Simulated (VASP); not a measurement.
Input:

```xyz
6
Lattice="3.5283 0.0000 0.0000 0.0000 4.9898 0.0000 0.0000 0.0000 25.7055" Properties=species:S:1:pos:R:3 pbc="T T T"
Pb     0.0000     0.0000     8.4367
Pb     1.7642     2.4949    10.1901
Pb     0.0000     0.0000    11.9676
Pb     1.7642     2.4949    13.7379
Pb     0.0000     0.0000    15.5154
Pb     1.7642     2.4949    17.2688
```

Method: r2SCAN meta-GGA, VASP's PBE PAW potentials (set 64) (plane waves; VASP). Settings: PREC = Normal, EDIFF = 1E-5, 400 eV cut-off, 8×6×1 Γ-centred mesh, first-order Methfessel-Paxton smearing of 0.10 eV, potentials Pb_d.

### Question
The ions are relaxed. Which structure does the run end with?

### Answer

```xyz
6
Lattice="3.5283 0.0000 0.0000 0.0000 4.9898 0.0000 0.0000 0.0000 25.7055" Properties=species:S:1:pos:R:3 pbc="T T T"
Pb     0.0000     0.0000     8.7361
Pb     1.7642     2.4949    10.0755
Pb     0.0000     0.0000    12.1060
Pb     1.7642     2.4949    13.5995
Pb     0.0000     0.0000    15.6300
Pb     1.7642     2.4949    16.9694
```

### Question
How much energy does the relaxation gain?

### Answer
The energy (σ→0) changes by -36.5 meV/atom, in 18 ionic steps.

The cell is a thin slab with vacuum, built from Pb (fcc): (110) face.
